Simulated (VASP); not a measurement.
Method: PBEsol GGA, VASP's PBE PAW potentials (set 64) (plane waves; VASP 6.6.1).

The input files of a VASP run:

**KPOINTS_OPT**
```
k-points along high-symmetry lines
8
Line-mode
Reciprocal
  0.000000   0.000000   0.000000 ! GAMMA
  0.500000   0.000000   0.000000 ! X

  0.000000   0.000000   0.500000 ! Y
  0.000000   0.000000   0.000000 ! GAMMA

  0.000000   0.000000   0.000000 ! GAMMA
 -0.500000  -0.500000  -0.500000 ! Z

  0.000000  -0.500000   0.000000 ! R
  0.000000   0.000000   0.000000 ! GAMMA

  0.000000   0.000000   0.000000 ! GAMMA
 -0.500000  -0.500000   0.000000 ! T

  0.000000  -0.500000  -0.500000 ! U
  0.000000   0.000000   0.000000 ! GAMMA

  0.000000   0.000000   0.000000 ! GAMMA
  0.500000   0.000000   0.500000 ! V
```

KPOINTS:
```
kpoints
0
Gamma
 5 5 5
0 0 0
```

### POSCAR
```
InAs
1
    0.0000000000     3.0300000000     3.0300000000
    3.0300000000     0.0000000000     3.0300000000
    3.0300000000     3.0300000000     0.0000000000
In As
1 1
Direct
 -0.0048150000  -0.0000370000   0.0009430000
  0.2548150000   0.2500370000   0.2490570000
```

**INCAR**
```
ALGO  =  Normal
EDIFF  =  1E-6
ENCUT  =  300
GGA  =  PS
ISIF  =  2
ISMEAR  =  -1
LASPH  =  .TRUE.
LCHARG  =  .FALSE.
LMAXMIX  =  4
LREAL  =  .FALSE.
LWAVE  =  .FALSE.
NELM  =  100
PREC  =  Accurate
SIGMA  =  0.02
SYSTEM  =  InAs
```

POTCAR, in this order: In_d As (PBE.64 set). Program: vasp_std.

Unless said otherwise, spin-orbit coupling is left out, though it shifts the bands of the heavy elements here.

Question: Predict the energy per atom (σ→0), band gap (over mesh and band path).

Answer: 
```json
{
 "energy per atom (σ→0)": "-4.216 eV/atom",
 "band gap (over mesh and band path)": "0.05 eV"
}
```

**OSZICAR**
```
...
DAV:   7    -0.843303271055E+01    0.33092E-01   -0.13729E-01  2350   0.386E+00    0.695E-01
DAV:   8    -0.843136674296E+01    0.16660E-02   -0.13121E-02  1963   0.162E+00    0.207E-01
DAV:   9    -0.843163100750E+01   -0.26426E-03   -0.10287E-03  2145   0.386E-01    0.113E-01
DAV:  10    -0.843169342901E+01   -0.62422E-04   -0.13172E-04  2514   0.172E-01    0.768E-02
DAV:  11    -0.843171334400E+01   -0.19915E-04   -0.57758E-05  1798   0.108E-01    0.472E-02
DAV:  12    -0.843171270635E+01    0.63764E-06   -0.63419E-06  1753   0.213E-02
   1 F= -.84317127E+01 E0= -.84315420E+01  d E =-.341313E-03
       N       E                     dE             ncg
```

The structure is a typed InAs crystal. The cell was not relaxed at this level, atoms are displaced from their ideal sites.
